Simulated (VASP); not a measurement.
Input of a VASP 6.6.1 run:

POSCAR

```
CaCe2Si2
1.0
    0.0000000000      4.6670130000      0.0000000000
    4.6670130000      0.0000000000      0.0000000000
    2.3335070000      2.3335070000     -5.4124390000
Ca Ce Si
1 2 2
Direct
    0.0000000000      0.0000000000      0.0000000000
    0.7500000000      0.2500000000      0.5000000000
    0.2500000000      0.7500000000      0.5000000000
    0.3620000000      0.3620000000      0.2760000000
    0.6380000000      0.6380000000      0.7240000000
```

File INCAR.step1:

```
ALGO     = Normal         # electronic algorithm
EDIFF    = 1E-4           # SCF threshold, eV
ENCUT    = 520            # plane-wave cutoff, eV
GGA      = PE             # functional
ISMEAR   = -1             # smearing method
KPAR     = 4            
LASPH    = T              # aspherical terms in the spheres
LCHARG   = F              # write CHGCAR
LREAL    = F              # projectors in reciprocal space
LWAVE    = T              # write WAVECAR
NELM     = 100            # most SCF steps
PREC     = Accurate       # precision mode
SIGMA    = 0.1            # smearing width, eV
```

File INCAR.step2:

```
ALGO     = Normal         # electronic algorithm
EDIFF    = 1E-6           # SCF threshold, eV
EDIFFG   = -0.01          # ionic threshold
ENCUT    = 520            # plane-wave cutoff, eV
IBRION   = 2              # ionic algorithm
ISIF     = 2              # what is computed and relaxed
ISMEAR   = -1             # smearing method
ISTART   = 1            
KPAR     = 4            
LASPH    = T              # aspherical terms in the spheres
LCHARG   = F              # write CHGCAR
LMIXTAU  = T            
LREAL    = F              # projectors in reciprocal space
LWAVE    = F              # write WAVECAR
METAGGA  = R2SCAN         # meta-GGA
NELM     = 100            # most SCF steps
NSW      = 60             # ionic steps
PREC     = Accurate       # precision mode
SIGMA    = 0.1            # smearing width, eV
```

KPOINTS

```
k-points
0
Gamma
  6 6 6
```

Potentials or basis: VASP PAW PBE potentials, release 64 (Ca_sv, Ce, Si).

Run with:

```sh
$ cat potpaw_PBE.64/Ca_sv/POTCAR potpaw_PBE.64/Ce/POTCAR potpaw_PBE.64/Si/POTCAR > POTCAR
$ cp INCAR.step1 INCAR
$ mpirun -np 4 vasp_std > vasp.out
$ cp INCAR.step2 INCAR
$ mpirun -np 4 vasp_std > vasp.out
```

(1) Estimate the band gap on the k mesh.

(2) Predict the energy gained by relaxing.

Results:

(1) zero (bands 21 and 22 overlap by 0.25 eV).

(2) 389.7 meV/atom.

Caveat: the highest band is partly filled, so the run has too few bands; spin-orbit coupling is left out, which moves the levels of the heavy elements; semilocal functionals describe open f shells poorly, which spoils levels, moments and volumes.

The r2SCAN relaxation behind this (5 atoms in its input) took 21 min on 4 MPI ranks of AMD EPYC 7R13 (Zen 3). The host was shared with other jobs, which can slow a run.
